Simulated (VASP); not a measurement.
Consider the following.

```xyz
4
Lattice="1.4406 0.8317 4.6432 -1.4406 0.8317 4.6432 0.0000 -1.6634 4.6432" Properties=species:S:1:pos:R:3 pbc="T T T"
Li     0.0000     0.0000     0.0000
Cr     0.0000     0.0000     6.9648
O      0.0000     0.0000     3.3745
O      0.0000     0.0000    10.5552
```

Computed with LDA (Ceperley-Alder, Perdew-Zunger), VASP's LDA PAW potentials (set 64) (plane waves; VASP). Run with 520 eV cut-off, Gaussian smearing of 0.050 eV, potentials Li_sv Cr_pv O.

The run has a spin-polarised start. With one Cr per cell, the state is ferromagnetic (3 μB per cell). Other spin orders were not tried in this run.

Problem. Give the spin-up energies of bands 7 to 17 at the high-symmetry points, in eV from the valence-band maximum.

Solution. 
| band | Γ | T | H2 | L | S0 | F |
|---|---|---|---|---|---|---|
| 7 | -7.82 | -6.65 | -7.09 | -7.88 | -7.03 | -8.05 |
| 8 | -6.01 | -5.96 | -6.96 | -6.18 | -6.92 | -6.94 |
| 9 | -6.01 | -5.96 | -6.33 | -6.13 | -6.44 | -5.58 |
| 10 | -3.02 | -4.72 | -5.67 | -5.80 | -5.60 | -4.93 |
| 11 | -3.00 | -3.10 | -4.83 | -4.33 | -4.89 | -4.38 |
| 12 | -3.00 | -3.10 | -4.29 | -4.04 | -4.37 | -4.16 |
| 13 | -1.34 | -1.33 | -0.98 | -1.31 | -0.96 | -1.70 |
| 14 | -1.34 | -1.33 | -0.23 | -0.37 | -0.21 | -0.37 |
| 15 | -0.23 | -0.18 | -0.20 | -0.06 | -0.20 | -0.08 |
| 16 | 2.38 | 2.38 | 2.12 | 2.15 | 2.11 | 2.54 |
| 17 | 2.38 | 2.38 | 2.12 | 2.30 | 2.16 | 2.55 |

Problem. Give the spin-down energies of bands 7 to 17 at the high-symmetry points, in eV from the valence-band maximum.

Solution. 
| band | Γ | T | H2 | L | S0 | F |
|---|---|---|---|---|---|---|
| 7 | -7.33 | -6.04 | -6.67 | -7.39 | -6.60 | -7.57 |
| 8 | -5.38 | -5.32 | -6.50 | -5.87 | -6.46 | -6.68 |
| 9 | -5.38 | -5.32 | -5.96 | -5.68 | -6.08 | -5.00 |
| 10 | -2.87 | -4.59 | -5.34 | -5.26 | -5.29 | -4.35 |
| 11 | -2.87 | -2.96 | -4.42 | -4.12 | -4.47 | -4.19 |
| 12 | -2.87 | -2.96 | -3.98 | -3.85 | -4.05 | -3.98 |
| 13 | 1.15 | 1.16 | 1.49 | 0.82 | 1.52 | 0.36 |
| 14 | 1.15 | 1.16 | 2.03 | 2.35 | 2.13 | 2.36 |
| 15 | 2.10 | 1.96 | 2.23 | 2.46 | 2.15 | 2.49 |
| 16 | 3.79 | 3.78 | 3.71 | 3.77 | 3.70 | 4.04 |
| 17 | 3.79 | 3.78 | 3.71 | 3.83 | 3.75 | 4.11 |

The gap is indirect, 0.36 eV, from the valence maximum at T-H2 at 0.45 to the conduction minimum at F.

The structure comes from a computed database's LiCrO2 entry (R-3m); how it stands against other phases isn't given here. It was relaxed first.
